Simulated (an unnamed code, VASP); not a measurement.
# Cross-check of KH50O25F between VASP and the unnamed code

Aim: how closely do two programs agree when they are given the same cell, functional and k mesh? Of the first pair: The structure shown is frame 100 of the unnamed code's trajectory.

Main program and level: unnamed code; plane waves, with VASP 6.6.1 beside it; PBE with D4.

## (1) The structure

The cell holds 77 atoms: 25 O, 50 H, 1 K and 1 F. Its edges and angles: a = 9.342 Å, b = 9.342 Å, c = 9.342 Å, α = 90.0°, β = 90.0°, γ = 90.0°. As first built, before any earlier steps moved the atoms or strained the cell (in the runner's words): 25 H2O and 1 K and 1 F set on a grid with random turns in a cube of 9.342 A (1.036 g/cm^3); not equilibrated.

## (2) the unnamed code: dynamics, PBE with D4

The unnamed code runs on its PAW soft_1 files.

One frame of this run of dynamics is then solved in both programs, so the motion causes no difference.

Input file input.yaml:

```yaml
crystal:
  lattice:
    - [9.342, 0.0, 0.0]
    - [0.0, 9.342, 0.0]
    - [0.0, 0.0, 9.342]
  atoms:
    - { symbol: O, position: [0.20986255773818352, 0.21455673443532672, 0.12227592462210804] }
    - { symbol: H, position: [0.21613452902869862, 0.3206297741354287, 0.11725218745997762] }
    - { symbol: H, position: [0.203740194361705, 0.18284175936410665, 0.021913260993491397] }
    - { symbol: O, position: [0.5502990765682201, 0.18159962017818906, 0.9060812576950111] }
    - { symbol: H, position: [0.5164428454137339, 0.09214112711062628, 0.8602184068155209] }
    - { symbol: H, position: [0.6529943175148777, 0.1641463606735017, 0.9221600788652601] }
    - { symbol: O, position: [0.49034711347665877, 0.9011529533825453, 0.8088215195696548] }
    - { symbol: H, position: [0.3974114585038461, 0.8639738988977974, 0.8470585370986567] }
    - { symbol: H, position: [0.481071256240892, 0.8900452796935864, 0.7032517646363953] }
    - { symbol: O, position: [0.5059942784949732, 0.5652599430171884, 0.20554529575469302] }
    - { symbol: H, position: [0.5190109355724188, 0.6697484170141058, 0.19409429719611052] }
    - { symbol: H, position: [0.5983584906823584, 0.5245007935331866, 0.17156061830809755] }
    - { symbol: O, position: [0.4186360411534153, 0.1630807160202001, 0.5489529757241697] }
    - { symbol: H, position: [0.3134391888410162, 0.1633733951317068, 0.5615826510315629] }
    - { symbol: H, position: [0.4393941730769904, 0.25313763143714646, 0.4975991916677765] }
    - { symbol: O, position: [0.13631495605248364, 0.08927724906746864, 0.8538319487243226] }
    - { symbol: H, position: [0.13774449313345621, 0.1173696940234404, 0.7503538098477969] }
    - { symbol: H, position: [0.0358730466185875, 0.10114285188876346, 0.8843570442644486] }
    - { symbol: O, position: [0.9429047003907203, 0.12972906051508437, 0.21982303008106316] }
    - { symbol: H, position: [1.040649087580437, 0.1604378519502228, 0.19300181213026607] }
    - { symbol: H, position: [0.8936396173267694, 0.12548290903554532, 0.12753541347122527] }
    - { symbol: O, position: [0.4571189609963196, 0.8934858854304696, 0.5187578920332939] }
    - { symbol: H, position: [0.5327787406169443, 0.8581785702146385, 0.45720979344046125] }
    - { symbol: H, position: [0.45541718898575123, 1.0019580316987144, 0.510079379487919] }
    - { symbol: O, position: [0.7832874080874899, 0.49450921844538465, 0.13018141747682666] }
    - { symbol: H, position: [0.8091167125248516, 0.5961026420624271, 0.10678517965376254] }
    - { symbol: H, position: [0.8067375978437846, 0.44431952757687315, 0.03989374312746389] }
    - { symbol: O, position: [0.8664037649131365, 0.8569341686467479, 0.5192065572080861] }
    - { symbol: H, position: [0.8511726354872601, 0.8491213553836672, 0.6232038604385487] }
    - { symbol: H, position: [0.9699886158441371, 0.8481497469824733, 0.5043699311648077] }
    - { symbol: O, position: [0.48255007124275556, 0.11368012763779577, 0.18941204167118422] }
    - { symbol: H, position: [0.37982573042841666, 0.13908985319728726, 0.19118192082769067] }
    - { symbol: H, position: [0.5101695898710779, 0.1511257065633828, 0.09414758694293052] }
    - { symbol: O, position: [0.4471625754917563, 0.44684970165651317, 0.47238308598882267] }
    - { symbol: H, position: [0.4684205082345545, 0.4929638198610224, 0.3792874501597468] }
    - { symbol: H, position: [0.34409602762432046, 0.4617868841497679, 0.4914571167228902] }
    - { symbol: O, position: [0.8969770334033467, 0.46968556590067134, 0.4038227333733402] }
    - { symbol: H, position: [0.8563513869959074, 0.5574442244765969, 0.4422820421975345] }
    - { symbol: H, position: [0.8690302241996383, 0.4713536214392689, 0.30101960599474703] }
    - { symbol: O, position: [0.10831797859955314, 0.5633782436764035, 0.8212106130995585] }
    - { symbol: H, position: [0.1690081824054545, 0.5252420620068521, 0.8990278414377683] }
    - { symbol: H, position: [0.14133843125048492, 0.520433656044654, 0.7296467174381729] }
    - { symbol: O, position: [0.8495826170402501, 0.13120947893737817, 0.928533317636267] }
    - { symbol: H, position: [0.8566229162881243, 0.22617825480965337, 0.8792459944568153] }
    - { symbol: H, position: [0.8249062861895429, 0.04911795877892235, 0.8644896340445701] }
    - { symbol: O, position: [0.2313660690616695, 0.8281200740247594, 0.9124992846230118] }
    - { symbol: H, position: [0.1853543941686132, 0.919899043149519, 0.8807820882268063] }
    - { symbol: H, position: [0.182774684458881, 0.7481426630826701, 0.863116856403496] }
    - { symbol: O, position: [0.16171507232913643, 0.896703850238494, 0.43946754049767256] }
    - { symbol: H, position: [0.15171322876591326, 0.9962104073628032, 0.4741969185738749] }
    - { symbol: H, position: [0.2598848873870254, 0.8707036866729493, 0.46760628123289827] }
    - { symbol: O, position: [0.15948767757330673, 0.4385361915814642, 0.5556349976486794] }
    - { symbol: H, position: [0.07985863817186878, 0.4632423922220465, 0.49077637710697625] }
    - { symbol: H, position: [0.14940773408571523, 0.3326319432842809, 0.5669694633496384] }
    - { symbol: O, position: [0.11215431094296555, 0.7668519420221995, 0.17682347201307125] }
    - { symbol: H, position: [0.1664082342327757, 0.8073404243855965, 0.09516401989947215] }
    - { symbol: H, position: [0.1333026862577573, 0.8251098142831387, 0.263113139651685] }
    - { symbol: O, position: [0.8585679014254382, 0.4022300281942403, 0.8535203477273698] }
    - { symbol: H, position: [0.942247082821252, 0.46508148289385187, 0.8348740871657477] }
    - { symbol: H, position: [0.7760040570672333, 0.43113522078778216, 0.7919539924398977] }
    - { symbol: O, position: [0.6080944269283667, 0.4252986067971846, 0.7235895263855348] }
    - { symbol: H, position: [0.5625867875660872, 0.3429895232850223, 0.770858599090671] }
    - { symbol: H, position: [0.5540042663026757, 0.4421917316566386, 0.6341879137989066] }
    - { symbol: O, position: [0.5689946672611436, 0.8497746782358347, 0.13712075412726654] }
    - { symbol: H, position: [0.5290721742400233, 0.9465852475173403, 0.16589953795564244] }
    - { symbol: H, position: [0.5434650553192847, 0.8426693039857558, 0.036259883767988256] }
    - { symbol: O, position: [0.2409289532953381, 0.5050579473674064, 0.08730439557933498] }
    - { symbol: H, position: [0.3418656819977929, 0.5225238308536282, 0.1159053523644735] }
    - { symbol: H, position: [0.1874818810216999, 0.5818523223623548, 0.1365020717773128] }
    - { symbol: O, position: [0.8468463571151231, 0.7667704104056385, 0.07092437231833904] }
    - { symbol: H, position: [0.7705631416139272, 0.8193849215510297, 0.12120359004554196] }
    - { symbol: H, position: [0.9407835038816676, 0.7825624991791665, 0.12059588713915745] }
    - { symbol: O, position: [0.7850366913409921, 0.8793664869707074, 0.8083371761699726] }
    - { symbol: H, position: [0.819297147693329, 0.8276393264411088, 0.8950544453643948] }
    - { symbol: H, position: [0.679505890576055, 0.869886990868613, 0.8119079684140649] }
    - { symbol: K, position: [0.8562133778777619, 0.1759549490145073, 0.4789304546757704] }
    - { symbol: F, position: [0.13122407376530934, 0.1571347966595157, 0.5788308747614024] }
basis:
  ecutwfc: 500.0
kpoints:
  mp_grid:
    grid: [1, 1, 1]
hamiltonian:
  xc: pbe
  dispersion: d4
  pseudopotentials:
    kind: paw
    xc_functional: pbe
    paw:
      folder: "./paw"
scf:
  occupations:
    method: fixed
md:
  timestep: 0.5
  n_steps: 300
  ensemble: nvt_langevin
  temperature: 330.0
  initial_velocities: maxwell_boltzmann
  seed: 366
```

Run with:

```sh
python dynamics.py
```

This run, without the script's others, took 11 min on 4 threads of Intel Xeon 6975P-C (Granite Rapids), shared host.

## (3) VASP: single point, PBE with D4, pair 1

The same cell, functional and mesh now go to VASP, with its own data sets.

Lines of VASP's logs that name or quote its potential files are left out.

Input file INCAR:

```
ALGO     = Normal         # electronic algorithm
EDIFF    = 1E-6           # SCF threshold, eV
ENCUT    = 520            # plane-wave cutoff, eV
GGA      = PE             # functional
ISIF     = 2              # what is computed and relaxed
ISMEAR   = 0              # smearing method
IVDW     = 13             # dispersion correction
LASPH    = True           # aspherical terms in the spheres
LCHARG   = False          # write CHGCAR
LREAL    = Auto         
LWAVE    = False          # write WAVECAR
NBANDS   = 152            # bands
NELM     = 60             # most SCF steps
PREC     = Accurate       # precision mode
SIGMA    = 0.01           # smearing width, eV
```

Input file POSCAR:

```
KH50O25F
1.0
    9.3420000000      0.0000000000      0.0000000000
    0.0000000000      9.3420000000      0.0000000000
    0.0000000000      0.0000000000      9.3420000000
O H K F
25 50 1 1
Direct
    0.2045707557      0.2124170413      0.1676193535
    0.5462427746      0.1794155427      0.9054056947
    0.4857204025      0.8998822522      0.8237957611
    0.5163348319      0.5654891886      0.1875187326
    0.4006850781      0.1565724684      0.5464996789
    0.1454827660      0.0956326268      0.8481374438
    0.9441447228      0.1081460073      0.2256262042
    0.4517341040      0.8876685934      0.5004816956
    0.7975701135      0.5247591522      0.1268357953
    0.8631984586      0.8658638407      0.5012309998
    0.4993791479      0.1184864055      0.1958788268
    0.4703917791      0.4523549561      0.4771462214
    0.9109719546      0.4906658103      0.3830550203
    0.0923570970      0.5607043460      0.8098372939
    0.8568079640      0.1290730036      0.9247377435
    0.2182295012      0.8189681010      0.8912652537
    0.1549025905      0.8876257761      0.4383750803
    0.1631984586      0.4471098266      0.5665382145
    0.1225219439      0.7785698994      0.1655213016
    0.8548169557      0.4119460501      0.8684649968
    0.6099871548      0.4218154571      0.7230999786
    0.5678762578      0.8579640334      0.1423356883
    0.2319096553      0.4882573325      0.0653500321
    0.8556090773      0.7874652109      0.0785270820
    0.7943052879      0.8757439520      0.8002354956
    0.2297045601      0.3174801970      0.1534039820
    0.2086598159      0.1815350032      0.0708306572
    0.4992078784      0.0885677585      0.8675123100
    0.6425069578      0.1425818882      0.9344037679
    0.3955255834      0.8590023550      0.8646863627
    0.4638086063      0.8876685934      0.7215585528
    0.5360843502      0.6686041533      0.1943802184
    0.6100299722      0.5307000642      0.1487797046
    0.3021943909      0.1585527724      0.5629415543
    0.4238385785      0.2430956969      0.4929779490
    0.1414472276      0.1383322629      0.7484799829
    0.0471205309      0.1161100407      0.8814600728
    1.0441768358      0.1597944766      0.2052665382
    0.9110361807      0.0925818882      0.1304645686
    0.5364482980      0.8491971741      0.4508349390
    0.4498929565      0.9979768786      0.4979768786
    0.8151466495      0.6275315778      0.1060479555
    0.8175444230      0.4701562835      0.0381716977
    0.8374438022      0.8261293085      0.5929244273
    0.9657353886      0.8566045815      0.4984264611
    0.3973239135      0.1388674802      0.2210447442
    0.5143759366      0.1609719546      0.0985763220
    0.4914258189      0.4923892100      0.3772318561
    0.3716655962      0.4890601584      0.4973132092
    0.8851851852      0.5909120103      0.4044208949
    0.8760757868      0.4817169771      0.2794904731
    0.1404945408      0.5169985014      0.8884286020
    0.1306358382      0.5130271890      0.7158317277
    0.8683686577      0.2271783344      0.8922821666
    0.8356561764      0.0527831300      0.8477734960
    0.1774031257      0.9140655106      0.8555127382
    0.1702312139      0.7393384714      0.8393384714
    0.1413937058      0.9841682723      0.4728751873
    0.2571719118      0.8714408050      0.4564333119
    0.0900128452      0.4749732391      0.4980946264
    0.1544208949      0.3408370799      0.5772211518
    0.1813851424      0.8206165703      0.0850995504
    0.1504388782      0.8274138300      0.2558445729
    0.9499143652      0.4513487476      0.8365125241
    0.7760650824      0.4318989510      0.7976236352
    0.5811282381      0.3366195675      0.7770284736
    0.5573003639      0.4174480839      0.6274031257
    0.5270070649      0.9584564333      0.1638300150
    0.5431278099      0.8469492614      0.0417362449
    0.3282808820      0.5329907943      0.0811924641
    0.1678655534      0.5729715264      0.0894134018
    0.7857204025      0.8439520445      0.1375615500
    0.9542175123      0.7997538000      0.1256904303
    0.8284842646      0.8291265254      0.8863519589
    0.6913401841      0.8589381289      0.7883429672
    0.8533397559      0.1884071933      0.4687647185
    0.1264183258      0.1784735603      0.5900663669
```

Input file KPOINTS:

```
k-points
0
Gamma
  1 1 1
```

Potentials, in the order of the species: O, H, K_sv and F (PBE family, release 64).

Run with:

```sh
mpirun -np 1 vasp_gam > vasp.out
```

The log of the run:

```text
[banner, memory and clock lines left out]
POSCAR found type information on POSCAR O H K F
[...]
LDA part: xc-table for (Slater+PW92), standard interpolation
 POSCAR, INCAR and KPOINTS ok, starting setup
[...]
entering main loop
N       E                     dE             d eps       ncg     rms          rms(c)
DAV:   1     0.194176324870E+04    0.19418E+04   -0.11802E+05   312   0.133E+03
DAV:   2    -0.194332912496E+03   -0.21361E+04   -0.20622E+04   384   0.334E+02
DAV:   3    -0.407163210103E+03   -0.21283E+03   -0.21154E+03   376   0.113E+02
DAV:   4    -0.411717304422E+03   -0.45541E+01   -0.45418E+01   392   0.173E+01
[...]
DAV:  17    -0.375119733114E+03   -0.14138E-05   -0.25371E-05   344   0.155E-02    0.857E-03
DAV:  18    -0.375119731997E+03    0.11167E-05   -0.52607E-06   360   0.743E-03    0.395E-03
DAV:  19    -0.375119731879E+03    0.11816E-06   -0.16748E-06   296   0.498E-03
   1 F= -.37743128E+03 E0= -.37743128E+03  d E =-.520903E-68
```

From OUTCAR (step 3):

```text
  Edisp (eV):   -2.31155

 POSITION                                       TOTAL-FORCE (eV/Angst)
 -----------------------------------------------------------------------------------
      1.91110      1.98440      1.56590         0.638278      1.428986      1.043854
      5.10300      1.67610      8.45830         0.191191     -1.149451      0.223795
      4.53760      8.40670      7.69590        -0.235627     -0.107137     -0.114217
      4.82360      5.28280      1.75180        -0.026458     -0.290833      0.102108
      3.74320      1.46270      5.10540         3.159945     -0.340409     -0.572579
      1.35910      0.89340      7.92330        -0.192793      0.248903      0.045939
      8.82020      1.01030      2.10780         2.340765      1.211794      0.649838
      4.22010      8.29260      4.67550         0.249633      0.268784      0.046910
      7.45090      4.90230      1.18490        -0.480140     -1.152717      0.408500
      8.06400      8.08890      4.68250        -0.810807      0.148818     -0.600994
      4.66520      1.10690      1.82990        -0.644936      0.392389      0.095575
      4.39440      4.22590      4.45750        -0.898136      0.732270     -1.443076
      8.51030      4.58380      3.57850        -0.214121      0.332768     -0.259859
      0.86280      5.23810      7.56550        -0.468114      0.183766     -1.892215
[...]
-----------------------------------------------------------------------------------
    total drift:                               -0.018486      0.015441     -0.002738

  FREE ENERGIE OF THE ION-ELECTRON SYSTEM (eV)
  ---------------------------------------------------
  free  energy   TOTEN  =      -377.4312794893 eV

  energy  without entropy=     -377.4312794893  energy(sigma->0) =     -377.43127949
```

The run ends at a pressure of -0.82 GPa, with forces up to 3.2 eV/Å.

## (4) Side by side

Known differences besides the potentials themselves: fixed occupations in the unnamed code, narrow Gaussian smearing in VASP; the cutoff is 500 eV in the unnamed code and 520 eV in VASP (PREC = Accurate, projectors in real space). Total energies have different zeros and are not compared.

Forces on 9 of the 77 atoms, those with the largest forces and the largest differences (eV/Å; atoms numbered as in POSCAR):

```
atom         unnamed x, y, z            VASP x, y, z
  O5   3.041, -0.287, -0.551   3.160, -0.340, -0.573
  O7     2.337, 1.215, 0.556     2.341, 1.212, 0.650
 O12   -0.935, 0.767, -1.472   -0.898, 0.732, -1.443
 O14   -0.414, 0.129, -1.846   -0.468, 0.184, -1.892
 O15  -0.202, -2.009, -0.139  -0.197, -2.053, -0.113
 H27   0.010, -0.729, -1.532   0.011, -0.812, -1.672
 H34    -2.817, 0.204, 0.453    -2.993, 0.172, 0.510
 H38   -1.833, -1.015, 0.553   -1.745, -0.978, 0.573
 H39  -0.628, -0.129, -1.152  -0.705, -0.166, -1.281
```

The forces differ by 56 meV/Å r.m.s., which is 8.7 % of the r.m.s. force of 0.645 eV/Å (both taken over all components).

## (5) the unnamed code: dynamics, PBE with D4

One frame of this run of dynamics is then solved in both programs, so the motion causes no difference.

The structure compared here is frame 200 of the unnamed code's trajectory.

This is the run of step 2 again, met here at its other cell.

[end of part 1 of 2]

[Lines on the potential files, build, host, timing and source positions are cut from VASP's logs without a mark.]

[Logs are printed without paths, hosts, clocks, repeated set-up lines and the standing remarks that a program may print on its own settings, such as how far it seeks lower states.]

[Hosts, paths, dates, database ids (printed as entryN), source tags and the programs' standing remarks are cut or masked in the printed files.]

[VASP runs that did not converge can be left out without a line of their own.]
